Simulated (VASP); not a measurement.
OSZICAR of a VASP run on FeO (rock salt, AFM-II order):

OSZICAR:
```
       N       E                     dE             d eps       ncg     rms          rms(c)
DAV:   1     0.262154093114E+03    0.26215E+03   -0.14056E+04 20952   0.191E+03
DAV:   2     0.133223586107E+02   -0.24883E+03   -0.24043E+03 20876   0.406E+02
DAV:   3    -0.253896150613E+02   -0.38712E+02   -0.36888E+02 30494   0.167E+02
DAV:   4    -0.273277745792E+02   -0.19382E+01   -0.18942E+01 27836   0.363E+01
DAV:   5    -0.273720087798E+02   -0.44234E-01   -0.44169E-01 28848   0.502E+00    0.236E+01
DAV:   6    -0.236834919587E+02    0.36885E+01   -0.63008E+01 31948   0.111E+02    0.252E+01
DAV:   7    -0.223447835757E+02    0.13387E+01   -0.10893E+01 32180   0.717E+01    0.127E+01
DAV:   8    -0.224170345836E+02   -0.72251E-01   -0.13181E+00 22610   0.103E+01    0.763E+00
DAV:   9    -0.223797254717E+02    0.37309E-01   -0.38525E-01 35316   0.133E+01    0.196E+00
DAV:  10    -0.223676682662E+02    0.12057E-01   -0.11923E-01 29232   0.909E+00    0.317E-01
DAV:  11    -0.223687487295E+02   -0.10805E-02   -0.21654E-02 31780   0.151E+00    0.933E-02
DAV:  12    -0.223688279892E+02   -0.79260E-04   -0.47665E-04 29320   0.254E-01    0.662E-02
DAV:  13    -0.223688423106E+02   -0.14321E-04   -0.12892E-04 26514   0.264E-01    0.459E-02
DAV:  14    -0.223688365372E+02    0.57734E-05   -0.45127E-05 31768   0.165E-01    0.942E-03
DAV:  15    -0.223688366358E+02   -0.98618E-07   -0.46470E-06 23000   0.219E-02    0.795E-03
DAV:  16    -0.223688355976E+02    0.10382E-05   -0.10476E-06 28250   0.157E-02    0.166E-03
DAV:  17    -0.223688353338E+02    0.26374E-06   -0.56032E-08 10624   0.467E-03    0.109E-03
DAV:  18    -0.223688350536E+02    0.28029E-06   -0.68249E-08 11234   0.322E-03    0.577E-04
DAV:  19    -0.223688351466E+02   -0.93075E-07   -0.39538E-08 10502   0.331E-03
   1 F= -.22368835E+02 E0= -.22368835E+02  d E =0.000000E+00  mag=     0.0000
```

Task: Which electronic solver shows in the log?

Result: It is blocked Davidson (ALGO = Normal, or the opening steps of other solvers). The INCAR had ALGO = Normal.

Task: How was spin treated?

Result: Collinear spin (ISPIN = 2): the summary line carries one mag value, 0.00 μB in the cell.

Task: Can the final energy be trusted as converged?

Result: The run converged. It stopped with EDIFF = 1E-7, NELM = 100 (optB86b-vdW, plane waves, VASP's PBE PAW potentials (set 64)).

The compound is FeO in the rock salt, AFM-II order structure. It was relaxed first, which changed the volume by -7 %.
